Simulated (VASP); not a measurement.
Crystal: ZrAs.

```
Zr As
1.0
     2.94855    0.00000    0.00000
    -1.47428    2.55352    0.00000
     0.00000    0.00000    5.81008
Zr As
1 1
Cartesian
  0.0000 0.0000 2.2580
  0.0000 0.0000 5.7292
```

The cell was built by a generator and needn't be a form met in nature.

- Program: VASP 6.6.1
- Task: relaxation of cell and atoms
- Functional: RPBE
- Potentials or basis: VASP PAW PBE potentials, release 64 (Zr_sv, As)
- Cutoff: 600 eV
- k mesh: 10 × 10 × 5
- Occupations: gaussian, width 0.05 eV
- Spin: no spin polarisation

At the start: pressure 18.1 GPa; volume 21.87 Å³/atom.

**Question.** How do energy, volume and symmetry change on relaxing?

**Answer.** Over 18 steps the energy falls by 636.0 meV/atom and the volume is 23.13 Å³/atom (+5.7 %); space group P6/mmm (No. 191, to 0.05 Å).

The path:
| step | energy change (eV) | largest force (eV/Å) | pressure (GPa) | volume (Å³) |
| --- | --- | --- | --- | --- |
| 1 | 0.0000 | 5.0338 | 18.13 | 43.75 |
| 2 | 0.0255 | 0.1860 | -10.35 | 61.11 |
| 3 | -0.7240 | 0.2794 | -2.82 | 50.24 |
| 4 | -0.7379 | 0.4587 | -1.77 | 49.57 |
| 5 | -0.7422 | 0.6887 | -0.49 | 48.86 |
| 6 | -0.9097 | 0.9352 | -1.96 | 48.93 |
| 7 | -1.1049 | 0.9813 | 0.92 | 48.40 |
| 8 | -1.1228 | 1.3445 | -2.24 | 48.79 |
| 9 | -1.1501 | 1.3488 | -1.50 | 48.68 |
| 10 | -1.2206 | 0.4399 | -0.94 | 48.09 |
| 11 | -1.2221 | 0.2535 | -0.71 | 47.98 |
| 12 | -1.2584 | 0.1149 | -1.51 | 47.65 |
| 13 | -1.2651 | 0.0407 | -1.83 | 47.41 |
| 14 | -1.2715 | 0.0016 | -0.34 | 46.42 |
| 15 | -1.2716 | 0.0046 | -0.14 | 46.27 |
| 16 | -1.2716 | 0.0061 | -0.08 | 46.24 |
| 17 | -1.2719 | 0.0011 | -0.01 | 46.25 |
| 18 | -1.2720 | 0.0005 | 0.02 | 46.25 |

Final structure:
```
Zr As
1.0
     3.13911    0.00000    0.00000
    -1.56955    2.71855    0.00000
     0.00000    0.00000    5.41965
Zr As
1 1
Direct
  0.00000 0.00000 0.43735
  0.00000 0.00000 0.93736
```

Cost: the RPBE cell relaxation behind this (2 atoms in its input) took 10 min (wall time) on one MPI rank of AMD EPYC 7R43 (Zen 3). The command was `mpirun -np 1 vasp_std > vasp.out`. The host was shared with other jobs, which can slow a run.
